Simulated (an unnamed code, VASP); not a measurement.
**AlP in two plane-wave programs**

One calculation is typed for both programs; each brings its own data sets. How far apart do they land? The cell is generated by rule, not measured, and may not be a known phase. The structure shown is the end of the unnamed-code relaxation below.

Program: the unnamed code. Level of theory: plane waves, with VASP 6.6.1 beside it; LDA. Results are calculated unless marked as measured.

The structure was built from a prototype and need not be the compound's stable phase.

## (1) Set-up

Symmetry: R3m, No. 160, trigonal system. Conventional cell: a = 3.896 Å, b = 3.896 Å, c = 9.339 Å, α = 90.00°, β = 90.00°, γ = 120.00°. Nearest to Al lie 4 P at 2.36 to 2.37 Å. Nearest to P lie 4 Al at 2.36 to 2.37 Å. Farther neighbours are not listed.

As a file:

```cif
data_structure
_symmetry_space_group_name_H-M 'P 1'
_symmetry_Int_Tables_number 1
_cell_length_a 3.8960
_cell_length_b 3.8960
_cell_length_c 9.3393
_cell_angle_alpha 90.000
_cell_angle_beta 90.000
_cell_angle_gamma 120.000
_cell_volume 122.77
loop_
_atom_site_label
_atom_site_type_symbol
_atom_site_fract_x
_atom_site_fract_y
_atom_site_fract_z
_atom_site_occupancy
Al1 Al 0.00000 0.00000 0.99891 1
Al2 Al 0.33333 0.66667 0.33225 1
Al3 Al 0.66667 0.33333 0.66558 1
P4 P 0.00000 0.00000 0.25109 1
P5 P 0.33333 0.66667 0.58442 1
P6 P 0.66667 0.33333 0.91775 1
```

## (2) the unnamed code: relaxation, LDA

The unnamed code runs on its default PAW (the set named soft_2) files.

This run makes the geometry at which the two programs are then compared.

Contents of input.yaml:

```yaml
crystal:
  lattice:
    - [3.896, 0.0, 0.0]
    - [-1.948, 3.3740349731, 0.0]
    - [0.0, 0.0, 9.543871488]
  atoms:
    - { symbol: Al, position: [0.0, 0.0, 0.0] }
    - { symbol: P, position: [0.0, 0.0, 0.25] }
    - { symbol: Al, position: [0.3333333333, 0.6666666667, 0.3333333333] }
    - { symbol: P, position: [0.3333333333, 0.6666666667, 0.5833333333] }
    - { symbol: Al, position: [0.6666666667, 0.3333333333, 0.6666666667] }
    - { symbol: P, position: [0.6666666667, 0.3333333333, 0.9166666667] }
kpoints:
  mp_grid: { grid: [8, 8, 4] }
scf:
  occupations: { method: fixed }
  max_iter: 120
hamiltonian:
  xc: lda
output: {}
relax:
  f_tol: 0.01
  max_steps: 40
  cell: { fix: [a, b, angles] }
```

Launch:

```
$ dft run input.yaml --threads 4 --pin off --max-ram 8192MiB --backend cpu --events-out ev --progress --plain --runs-dir out
```

Numbers of over 12 decimals in the logs are rounded to 6 here.

The program printed:

```text
Engine: dft, aarch64-unknown-linux-gnu
Pseudopotentials: kind: paw
Pseudopotential: Al, paw, valence charge 3, recommended cutoff 420 eV (normal), Al.paw
Pseudopotential: P, paw, valence charge 5, recommended cutoff 420 eV (normal), P.paw
Functional definition: SPW92
  exchange = slater_x
  correlation = pw_c
Crystal: 6 atoms, lattice volume = 125.456 Å³
Basis set: ecut = 420 eV, 2515 PW (Γ)
Bands: 18, of which v1, the nominal top of the filled ones, is band 12 counted from 1 (11 counted from 0)
Symmetry: 18 space group operations
Space group: R3m (ITA 160), of the structure as read, at distance tolerance 5.0e-5 Å
k-points: 35 of 256 (time reversal used)
Non-local potential: Al, projectors of the file, l = 0: 2, l = 1: 2, l = 2: 1
Non-local potential: P, projectors of the file, l = 0: 2, l = 1: 2, l = 2: 2
PAW form: soft (Blöchl's): semilocal exchange-correlation on the pseudo side does not see the compensation charge
PAW frozen core: Al, regenerated for the run's functional, and the local potential with it (the file was generated under x = pbe(κ = 0.804, μ = 0.219515), c = pbe(β = 0.066725))
PAW frozen core: P, regenerated for the run's functional, and the local potential with it (the file was generated under x = pbe(κ = 0.804, μ = 0.219515), c = pbe(β = 0.066725))
PAW one-centre angular grid: Al, 110 points (default); XC on 64 Gauss nodes
PAW one-centre angular grid: P, 110 points (default); XC on 64 Gauss nodes
Initial density: superposition of atomic densities (neutral atoms: chi_scale 0, normalization atom), corrected by the library's trained network
Initial wavefunctions: pseudopotential atomic-orbital guess
Functional: x = slater, c = lda
SCF iter   1: F=—  HF=-3720.076681 eV  |F-HF|=—  |Δ(HF+E_count)|=         —  Δρ=4.41e-3  dr2=2.67e-2  ethr=1.77e-3  ⟨swp⟩=6.0  Hψ=3518  notcnv=0  defer=111
preconditioner: auto → Resta (q_TF=auto, 2.071 Å⁻¹)  ε∞=4.8  [insulator: Δε(μ)=1.455 eV  Ē_g=8.296 eV  n_scr=24 (ndim 8)  ℏωp=16.2 eV  f_vac=0.000  ε∞_Penn≈4.8]
SCF iter   2: F=—  HF=-3720.070311 eV  |F-HF|=—  |Δ(HF+E_count)|=   6.37e-3  Δρ=2.43e-3  dr2=7.05e-3  ethr=1.11e-4  ⟨swp⟩=2.1  Hψ=1108  notcnv=0  defer=135
SCF iter   3: F=—  HF=-3720.068722 eV  |F-HF|=—  |Δ(HF+E_count)|=   1.59e-3  Δρ=3.12e-4  dr2=1.20e-4  ethr=2.94e-5  ⟨swp⟩=2.7  Hψ=999  notcnv=0  defer=103
automatic band count: iteration 3 solves 17 bands in place of 18: the levels show a gap, and the empty bands left out lie too high to hold charge; the band table lists the bands solved (type scf.n_extra_bands for more)
SCF iter   4: F=—  HF=-3720.068735 eV  |F-HF|=—  |Δ(HF+E_count)|=   1.30e-5  Δρ=4.52e-5  dr2=4.04e-6  ethr=5.01e-7  ⟨swp⟩=2.2  Hψ=882  notcnv=0  defer=101
SCF iter   5: F=—  HF=-3720.068735 eV  |F-HF|=—  |Δ(HF+E_count)|=   2.21e-7  Δρ=1.27e-5  dr2=2.20e-7  ethr=1.68e-8  ⟨swp⟩=2.4  Hψ=1001  notcnv=0  defer=73
SCF iter   6: F=-3720.068735 eV  HF=-3720.068735 eV  |F-HF|=5.65e-9  |Δ(HF+E_count)|=   2.73e-8  Δρ=2.06e-6  dr2=8.63e-9  ethr=4.17e-10  ⟨swp⟩=5.1  Hψ=2233  notcnv=0
SCF 1 converged in 6 iterations: F = -3720.068735 eV  dr2 = 8.63e-9
  greatest PAW one-centre occupation: 0.777 electrons in one spin orbital (limit 2), on the P atom at site 5 (counted from 0), in its partial waves of l = 0
relax step   1: F+E_penalty+E_count = -3720.06873466 eV  Δ(F+E_penalty+E_count) = +0.000e0 eV  max|allowed force component| = 2.643e-4 eV/Å  Δτ_max = 0.0000 Å  P = -3.443 GPa  Ω = 125.456 Å³  fix = [a, b, alpha, beta, gamma]  reactions: a -3.435, b -3.435 GPa  (6 SCF iters, dr2 threshold 1.00e-7 eV, accepted)
[...]
relax step   2: F+E_penalty+E_count = -3720.09835453 eV  Δ(F+E_penalty+E_count) = -2.962e-2 eV  max|allowed force component| = 4.836e-2 eV/Å  Δτ_max = 0.0123 Å  P = -1.829 GPa  Ω = 122.901 Å³  energy of the carried Pulay correction = +6.705e-4 eV  fix = [a, b, alpha, beta, gamma]  reactions: a -2.554, b -2.554 GPa  (5 SCF iters, dr2 threshold 6.00e-7 eV, accepted)
[...]
relax step   3: F+E_penalty+E_count = -3720.09879940 eV  Δ(F+E_penalty+E_count) = -4.449e-4 eV  max|allowed force component| = 1.444e-2 eV/Å  Δτ_max = 0.0011 Å  P = -1.724 GPa  Ω = 122.754 Å³  energy of the carried Pulay correction = +7.095e-4 eV  fix = [a, b, alpha, beta, gamma]  reactions: a -2.561, b -2.561 GPa  (3 SCF iters, dr2 threshold 3.55e-7 eV, accepted)
[...]
relax step   4: F+E_penalty+E_count = -3720.09882736 eV  Δ(F+E_penalty+E_count) = -2.796e-5 eV  max|allowed force component| = 2.577e-4 eV/Å  Δτ_max = 0.0008 Å  P = -1.729 GPa  Ω = 122.767 Å³  energy of the carried Pulay correction = +7.060e-4 eV  fix = [a, b, alpha, beta, gamma]  reactions: a -2.590, b -2.590 GPa  (4 SCF iters, dr2 threshold 1.30e-8 eV, accepted)
[...]
relax step   5: F+E_penalty+E_count = -3720.09824661 eV  Δ(F+E_penalty+E_count) = +5.807e-4 eV  max|allowed force component| = 4.294e-4 eV/Å  Δτ_max = 0.0000 Å  P = -1.736 GPa  Ω = 122.767 Å³  fix = [a, b, alpha, beta, gamma]  reactions: a -2.595, b -2.595 GPa  stress off target by 1.92e-2 GPa on what of the cell is left free  SCF on the basis re-selected at this cell (its energy is not comparable with the rows above)  (3 SCF iters)
basis re-selected at this cell: Δ(F+E_penalty+E_count) = +5.807e-4 eV, ΔP = -0.007 GPa vs the last step (what re-selecting the basis moved, of the pressure what is left beyond the Pulay correction that the steps carried, after the strain that the cell walked since its last selection, with what the two solves' SCF thresholds leave and, on support functions, any second-order correction that the steps lacked; it is no m [...]
SCF converged after 3 iterations
Free energy (F): -3720.098247 eV
Harris-Foulkes:  -3720.098247 eV  (|F-HF|=1.36e-11)
Internal energy: -3720.098247 eV  (E = F + TS)
E sigma→0 (E₀):  -3720.098247 eV
Fermi energy:    4.926513 eV
--- Per-component energies (eV) ---
  E_band       = 8.784350
  E_kinetic    = 281.604252
  E_local      = -253.532409  (includes V_loc(G=0)·N_el)
  E_nonlocal   = 139.644485
  E_hartree    = 74.656906
  E_xc         = -301.904576
  E_vxc        = -270.952212  (∫ρ·V_xc dr)
  E_paw        = -2950.555705  (= ΣΔE_a)
  E_vpaw       = -37.293548  (= ΣTr[D̂ρ^β])
  E_aug_tail   = -0.000002  (compensation charges beyond the density's cutoff)
  E_ewald      = -710.530402
  E_core_change = 0.519204  (= ΣΔE_core)
  E_smearing   = -0.000000  (= −TS)
  E_closure    = -0.000000  (closes the sum)
  Σ components = -3720.098247   (vs F -3720.098247, Δ=0.00e0)
--- Forces (eV/Å), atoms counted from 1 ---
  atom   1  Al     0.00000000    -0.00000000    -0.00042891
  atom   2  P      0.00000000     0.00000000     0.00042983
  atom   3  Al    -0.00000000    -0.00000000    -0.00042891
  atom   4  P      0.00000000     0.00000000     0.00042983
  atom   5  Al    -0.00000000    -0.00000000    -0.00042891
  atom   6  P      0.00000000     0.00000000     0.00042983
  max |Σ_I F_I| component: 2.78e-6 eV/Å
--- Stress (GPa, compression-positive) ---
       -2.594789      -0.000000      -0.000000
       -0.000000      -2.594789      -0.000000
       -0.000000      -0.000000      -0.019213
  P = ⅓ Tr σ = -1.7363 GPa (-17.363 kbar)
--- Relaxed structure (4 steps of the walk, 4 accepted, 1 SCFs on fresh bases) ---
  F+E_penalty+E_count = -3720.09824661 eV   max|allowed force component| = 4.294e-4 eV/Å   (the final SCF, on the basis selected at the relaxed cell)
  cell:  # Å, volume = 122.7672 Å³
    - [3.896000, 0, 0]
    - [-1.948000, 3.374035, 0]
    - [0, 0, 9.339288]
  atoms:
    - { symbol: Al, position: [0, 0, -0.00108653] }
    - { symbol: P, position: [0, 0, 0.251087] }
    - { symbol: Al, position: [0.333333, 0.666667, 0.332247] }
    - { symbol: P, position: [0.333333, 0.666667, 0.584420] }
    - { symbol: Al, position: [0.666667, 0.333333, 0.665580] }
    - { symbol: P, position: [0.666667, 0.333333, 0.917753] }
```

The job ended after 5.1 s (4 threads of Arm Neoverse V2, shared host; peak memory 0.37 GiB).

The column dr2 measures how far the density is from self-consistency, as an energy; F and HF (Harris–Foulkes) agree once it is small.

## (3) VASP: single point, LDA

The same cell, functional (in two slightly different forms) and mesh now go to VASP, with its own data sets.

Lines of VASP's logs that name or quote its potential files are left out.

Contents of INCAR:

```
SYSTEM = AlP
PREC = Accurate
ENCUT = 500
EDIFF = 1E-06
NELM = 120
ISMEAR = 0
SIGMA = 0.01
LREAL = .FALSE.
ALGO = Normal
GGA = CA
NBANDS = 18
LORBIT = 11
LWAVE = .FALSE.
LCHARG = .FALSE.
ISIF = 2
LASPH = .TRUE.
GGA_COMPAT = .FALSE.
EFERMI = MIDGAP
KPAR = 2
```

Contents of POSCAR:

```
AlP
1.0
    3.8960000000      0.0000000000      0.0000000000
   -1.9480000000      3.3740349731      0.0000000000
    0.0000000000      0.0000000000      9.3392875701
Al P
3 3
Direct
    0.0000000000      0.0000000000      0.9989134703
    0.3333333333      0.6666666667      0.3322468036
    0.6666666667      0.3333333333      0.6655801370
    0.0000000000      0.0000000000      0.2510865297
    0.3333333333      0.6666666667      0.5844198630
    0.6666666667      0.3333333333      0.9177531964
```

Contents of KPOINTS:

```
Automatic mesh
0
Gamma
8 8 4
0 0 0
```

Potentials, in the order of the species: Al and P (LDA family, release 64).

Launch:

```
$ mpirun -np 2 vasp_std
```

The program printed:

```text
[banner, memory and clock lines left out]
running    2 mpi-ranks, on    1 nodes
 distrk:  each k-point on    1 cores,    2 groups
 distr:  one band on    1 cores,    1 groups

 POSCAR found type information on POSCAR AlP
 POSCAR found :  2 types and       6 ions
 LDA part: xc-table for (Slater(with rela. corr.)+CA(PZ))
 , standard interpolation
 POSCAR, INCAR and KPOINTS ok, starting setup
 FFT: planning ... GRIDC
 FFT: planning ... GRID_SOFT
 FFT: planning ... GRID
 WAVECAR not read
 entering main loop
       N       E                     dE             d eps       ncg     rms          rms(c)
DAV:   1     0.612249576430E+02    0.61225E+02   -0.89401E+03  1260   0.103E+03
DAV:   2    -0.302672751082E+02   -0.91492E+02   -0.88297E+02  1622   0.158E+02
DAV:   3    -0.354341140283E+02   -0.51668E+01   -0.51523E+01  1664   0.391E+01
DAV:   4    -0.354989092650E+02   -0.64795E-01   -0.64751E-01  1718   0.511E+00
DAV:   5    -0.355001092904E+02   -0.12000E-02   -0.11999E-02  1710   0.669E-01    0.799E+00
DAV:   6    -0.344173843451E+02    0.10827E+01   -0.20302E+00  1400   0.559E+00    0.506E+00
DAV:   7    -0.342262696604E+02    0.19111E+00   -0.74649E-01  1642   0.345E+00    0.206E+00
DAV:   8    -0.342122722491E+02    0.13997E-01   -0.65647E-02  1452   0.121E+00    0.286E-01
DAV:   9    -0.342119268303E+02    0.34542E-03   -0.29397E-03  1600   0.299E-01    0.832E-02
DAV:  10    -0.342119574664E+02   -0.30636E-04   -0.14084E-04  1750   0.661E-02    0.217E-02
DAV:  11    -0.342119575005E+02   -0.34027E-07   -0.16061E-05  1648   0.205E-02    0.253E-02
DAV:  12    -0.342119563537E+02    0.11468E-05   -0.65557E-06  1480   0.111E-02    0.429E-03
DAV:  13    -0.342119563235E+02    0.30159E-07   -0.37922E-07   916   0.356E-03
   1 F= -.34211956E+02 E0= -.34211956E+02  d E =0.000000E+00
```

Hardware: 2 MPI ranks of Intel Xeon Platinum 8488C (Sapphire Rapids), shared host.

Parts of OUTCAR (step 3):

```text
ion  position               nearest neighbor table
   1  0.000  0.000  0.999-   4 2.36   6 2.37   6 2.37   6 2.37
   2  0.333  0.667  0.332-   5 2.36   4 2.37   4 2.37   4 2.37
   3  0.667  0.333  0.666-   6 2.36   5 2.37   5 2.37   5 2.37
   4  0.000  0.000  0.251-   1 2.36   2 2.37   2 2.37   2 2.37
   5  0.333  0.667  0.584-   2 2.36   3 2.37   3 2.37   3 2.37
   6  0.667  0.333  0.918-   3 2.36   1 2.37   1 2.37   1 2.37

  LATTYP: Found a hexagonal cell.
 ALAT       =     3.8960000000
 C/A-ratio  =     2.3971477336

 Subroutine GETGRP returns: Found  6 space group operations
 (whereof  6 operations were pure point group operations)

The static configuration has the point symmetry C_3v.

 Found     35 irreducible k-points:

   k-points           NKPTS =     35   k-points in BZ     NKDIM =     35   number of bands    NBANDS=     18

   dimension x,y,z NGX =    28 NGY =   28 NGZ =   70
   dimension x,y,z NGXF=    56 NGYF=   56 NGZF=  140

   ENCUT  =  500.0 eV  36.75 Ry    6.06 a.u.   7.10  7.10 17.03*2*pi/ulx,y,z

   NELECT =      24.0000    total number of electrons

 k-points in reciprocal lattice and weights: Automatic mesh
   0.00000000  0.00000000  0.00000000       0.004
   0.12500000  0.00000000  0.00000000       0.023
   0.25000000  0.00000000  0.00000000       0.023
   0.37500000 -0.00000000  0.00000000       0.023
   0.50000000  0.00000000  0.00000000       0.012
   0.12500000  0.12500000  0.00000000       0.023
   0.25000000  0.12500000  0.00000000       0.047
   0.37500000  0.12500000  0.00000000       0.047
   0.25000000  0.25000000  0.00000000       0.023
[...]
0.25000000  0.25000000  0.50000000       0.023
   0.37500000  0.25000000  0.50000000       0.023

 average (electrostatic) potential at core
       1 -73.3467       2 -73.3467       3 -73.3467       4 -83.8204       5 -83.8204
       6 -83.8204

 E-fermi :   5.1764

 k-point     1 :       0.0000    0.0000    0.0000
  band No.  band energies     occupation
    ...
      8       3.6886      2.00000
      9       3.6886      2.00000
     10       4.3428      2.00000
     11       4.3428      2.00000
     12       4.5140      2.00000
     13       7.1134      0.00000
     14       7.1134      0.00000
     15       7.4378      0.00000
     16       8.7774      0.00000
     17       8.7774      0.00000
    ...

 k-point     2 :       0.1250    0.0000    0.0000
  band No.  band energies     occupation
    ...
      8       3.2479      2.00000
      9       3.2855      2.00000
     10       3.7497      2.00000
     11       4.1134      2.00000
     12       4.3576      2.00000
     13       7.6201      0.00000
     14       7.8870      0.00000
     15       8.0536      0.00000
     16       8.9323      0.00000
     17       9.0599      0.00000
    ...

 k-point     3 :       0.2500    0.0000    0.0000
  band No.  band energies     occupation
    ...
      8       2.2505      2.00000
      9       2.7202      2.00000
     10       3.4986      2.00000
     11       3.6678      2.00000
     12       3.8982      2.00000
     13       6.9357      0.00000
     14       7.9717      0.00000
     15       7.9975      0.00000
     16       8.6480      0.00000
     17       9.3077      0.00000
    ...

  Total       -1.9602153     -1.9602153      0.0264687     -0.0000000      0.0000000      0.0000000
  in kB      -25.5818581    -25.5818581      0.3454302     -0.0000000      0.0000000      0.0000000
  external PRESSURE =     -16.9394287 kB  Pullay stress =       0.0000000 kB

  energy-cutoff  :      500.00
  volume of cell :      122.77
      direct lattice vectors                 reciprocal lattice vectors
     3.896000000  0.000000000  0.000000000     0.256673511  0.148190521  0.000000000
    -1.948000000  3.374034973  0.000000000     0.000000000  0.296381042  0.000000000
     0.000000000  0.000000000  9.339287570     0.000000000  0.000000000  0.107074549

 POSITION                                       TOTAL-FORCE (eV/Angst)
 -----------------------------------------------------------------------------------
      0.00000      0.00000      9.32914         0.000000     -0.000000     -0.001550
     -0.00000      2.24936      3.10295         0.000000     -0.000000     -0.001550
      1.94800      1.12468      6.21604         0.000000     -0.000000     -0.001550
      0.00000      0.00000      2.34497        -0.000000      0.000000      0.001550
     -0.00000      2.24936      5.45807        -0.000000      0.000000      0.001550
      1.94800      1.12468      8.57116         0.000000      0.000000      0.001550
 -----------------------------------------------------------------------------------
    total drift:                                0.000000     -0.000000     -0.000037

  FREE ENERGIE OF THE ION-ELECTRON SYSTEM (eV)
  ---------------------------------------------------
  free  energy   TOTEN  =       -34.2119563235 eV

  energy  without entropy=      -34.2119563235  energy(sigma->0) =      -34.21195632

 total charge
# of ion       s       p       d       tot
------------------------------------------
    1        0.403   0.390   0.000   0.793
    2        0.403   0.390   0.000   0.793
    3        0.403   0.390   0.000   0.793
    4        1.015   1.589   0.000   2.604
    5        1.015   1.589   0.000   2.604
    6        1.015   1.589   0.000   2.604
--------------------------------------------------
tot          4.254   5.938   0.000  10.192

[... 3 further parts left out ...]
```

The run ends at a pressure of -1.69 GPa, with forces up to 0.0015 eV/Å.

## (4) Side by side

Known differences besides the potentials themselves: the two LDA forms differ slightly; fixed occupations in the unnamed code, narrow Gaussian smearing in VASP; the cutoff is 420 eV in the unnamed code and 500 eV in VASP; VASP's log shows a relativistic correction to its local exchange, the unnamed code's none; the unnamed code's pressure holds a Pulay correction, VASP's none. Total energies have different zeros and are not compared.

Both answers:

```tsv
quantity	unnamed code	VASP	difference
pressure (GPa)	-1.74	-1.69	-0.04
gap on the k mesh (eV)	1.331	1.325	+0.006
```

A gap on the mesh is an upper bound, since the band edges may lie between its points.

## (5) Summary of results

| Property | Result |
| --- | --- |
| difference in gap on the k mesh (single point, LDA) | 0.0059 eV |

What this shows: The difference in gap on the k mesh is 0.0059 eV (single point, LDA), within the 0.08 eV picked in this series as the mark of a large difference. Such differences can come from data sets, numerical settings and the points named under the comparisons, not from the functional's error against experiment.

[Lines on the potential files, build, host, timing and source positions are cut from VASP's logs without a mark.]

[Logs are printed without paths, hosts, clocks, repeated set-up lines and the standing remarks that a program may print on its own settings, such as how far it seeks lower states.]

[Hosts, paths, dates, database ids (printed as entryN), source tags and the programs' standing remarks are cut or masked in the printed files.]

[VASP runs that did not converge can be left out without a line of their own.]
